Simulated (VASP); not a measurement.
Elastic constants (GPa) of a crystal from LDA (Ceperley-Alder, Perdew-Zunger), VASP's LDA PAW potentials (set 64) in VASP:

```tsv
	xx	yy	zz	yz	xz	xy
xx	34.0	13.6	13.6	0.0	0.0	0.0
yy	13.6	34.0	13.6	0.0	0.0	0.0
zz	13.6	13.6	34.0	0.0	0.0	0.0
yz	0.0	0.0	0.0	8.8	0.0	0.0
xz	0.0	0.0	0.0	0.0	8.8	0.0
xy	0.0	0.0	0.0	0.0	0.0	8.8
```

Work out the Voigt, Reuss and Hill moduli, Young's modulus and Poisson's ratio.

All eigenvalues are positive (smallest 8.8 GPa), so the crystal is stable. K_V = (C11+C22+C33+2(C12+C13+C23))/9 = (102.0 + 2×40.8)/9 = 20.4 GPa; G_V = (102.0 − 40.8 + 3×26.4)/15 = 9.4 GPa. From the compliances, K_R = 20.4 GPa and G_R = 9.3 GPa. Hill: K = 20.4 GPa, G = 9.3 GPa, E = 9KG/(3K+G) = 24.3 GPa, ν = (3K−2G)/(2(3K+G)) = 0.301. K/G = 2.19, above Pugh's 1.75; universal anisotropy A^U = 0.03.

With a density of 2.51 g/cm³, what are the mean sound speeds?

v_l = √((K+4G/3)/ρ) = 3.62 km/s and v_t = √(G/ρ) = 1.93 km/s. The crystal is K$_{2}$Se (space group Fm-3m), cubic.

The structure comes from a computed database's K2Se entry (Fm-3m); how it stands against other phases isn't given here. It was relaxed first, which changed the volume by -8 %.
